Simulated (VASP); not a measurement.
A convergence study with VASP on SrVO3 (cubic perovskite): one setting is varied, all else stays as given below, so the limit is that of these other settings.

```yaml
crystal:
  lattice:
    - [3.84000, 0.00000, 0.00000]
    - [0.00000, 3.84000, 0.00000]
    - [0.00000, 0.00000, 3.84000]
  atoms:
    - { symbol: Sr, position: [0.00000, 0.00000, 0.00000] }
    - { symbol: V, position: [0.50000, 0.50000, 0.50000] }
    - { symbol: O, position: [0.50000, 0.00000, 0.50000] }
    - { symbol: O, position: [0.00000, 0.50000, 0.50000] }
    - { symbol: O, position: [0.50000, 0.50000, 0.00000] }
```

Computed with PBE GGA, VASP's PBE PAW potentials (set 64) (plane waves; VASP 6.6.1). The tightest run used: 700 eV cut-off, 13×13×13 Monkhorst-Pack mesh, first-order Methfessel-Paxton smearing of 0.10 eV, potentials Sr_sv V_sv O.

```tsv
setting	E (eV/atom)	pressure (GPa)	irreducible k-points
1×1×1 mesh	-4.0990	59.63	1
2×2×2 mesh	-7.7643	6.91	1
3×3×3 mesh	-7.8377	3.49	4
4×4×4 mesh	-7.8495	3.44	4
5×5×5 mesh	-7.8433	3.50	10
```

Problem. These are the cheaper rows. Estimate the results at 13×13×13 mesh, and how far the last row shown lies from them.

Solution. 
```csv
quantity,tightest run,last row shown is off by
E (eV/atom),-7.8563,0.0130
pressure (GPa),3.23,0.27
```

The compound is SrVO3 in the cubic perovskite structure. The cell was not relaxed at this level. The run is not spin-polarised, so no magnetic state was tried. The electron count is odd and the run is not spin-polarised, which forces a metal.
